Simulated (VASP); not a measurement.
Data:

```xyz
3
Lattice="2.1643 -3.7487 0.0000 2.1643 3.7487 0.0000 0.0000 0.0000 5.9665" Properties=species:S:1:pos:R:3 pbc="T T T"
Te     2.7723    -2.6957     3.9777
Te     3.1127     0.0000     0.0000
Te     2.7723     2.6957     1.9888
```

The numbers are results of PBEsol GGA, VASP's PBE PAW potentials (set 64) (plane waves; VASP), not measurements. Run with 480 eV cut-off, 6×6×4 Γ-centred mesh, Gaussian smearing of 0.050 eV, potentials Te.

Energy and stress use the plane-wave basis of the starting cell.

Task: The ions, cell shape and volume at an external pressure of 15.0 GPa are relaxed. Which structure does the run end with?

Result: 
```xyz
3
Lattice="1.7759 -3.0759 0.0000 1.7759 3.0759 0.0000 0.0000 0.0000 6.6040" Properties=species:S:1:pos:R:3 pbc="T T T"
Te     0.5916     1.0246     4.4027
Te     2.3686     0.0000     0.0000
Te     0.5916    -1.0246     2.2013
```
Space group R-3m (166), at a tolerance of 0.03 Å.

Task: How do energy and volume change from the first to the last step?

Result: The energy (σ→0) changes by +307.8 meV/atom and the volume by -25.5 %, in 27 ionic steps. The table lists the first 25.

| step | E(σ→0) (eV) | max force (eV/Å) | pressure (GPa) | volume (Å³) |
|---|---|---|---|---|
| 1 | -10.5689 | 0.025 | -0.01 | 96.82 |
| 2 | -5.0872 | 3.584 | 71.96 | 60.34 |
| 3 | -10.0617 | 0.843 | 12.97 | 82.22 |
| 4 | -9.9653 | 0.932 | 14.50 | 81.09 |
| 5 | -9.9311 | 0.962 | 15.03 | 80.72 |
| 6 | -9.9310 | 0.573 | 15.22 | 78.86 |
| 7 | -9.5631 | 0.165 | 19.01 | 72.85 |
| 8 | -10.1211 | 0.024 | 6.45 | 79.59 |
| 9 | -9.8453 | 0.125 | 13.68 | 75.45 |
| 10 | -9.8312 | 0.125 | 13.96 | 75.30 |
| 11 | -9.8218 | 0.125 | 14.13 | 75.20 |
| 12 | -9.8004 | 0.097 | 14.07 | 74.70 |
| 13 | -9.7160 | 0.084 | 14.22 | 73.12 |
| 14 | -9.2630 | 0.169 | 16.67 | 69.58 |
| 15 | -9.5365 | 0.171 | 15.21 | 71.44 |
| 16 | -9.6646 | 0.132 | 14.58 | 72.42 |
| 17 | -9.6748 | 0.125 | 14.51 | 72.53 |
| 18 | -9.5197 | 0.088 | 16.98 | 70.93 |
| 19 | -9.6266 | 0.114 | 15.30 | 72.00 |
| 20 | -9.6519 | 0.059 | 14.67 | 72.24 |
| 21 | -9.6507 | 0.062 | 14.70 | 72.23 |
| 22 | -9.6431 | 0.035 | 14.92 | 72.13 |
| 23 | -9.6331 | 0.002 | 15.19 | 72.02 |
| 24 | -9.6324 | 0.001 | 15.20 | 72.01 |
| 25 | -9.6469 | 0.004 | 14.97 | 72.16 |

The starting crystal is the element Te in its trigonal chain structure (P3_121). This run relaxes it under an external pressure of 15 GPa. It ends in a local minimum reached from that start. Other phases weren't compared, so this needn't be the stable structure of Te at that pressure. Symmetry was kept, so distortions that lower it aren't found. The k-mesh is coarse (spacing up to 0.34 per Å, 2π included), so the numbers may not be converged in it.
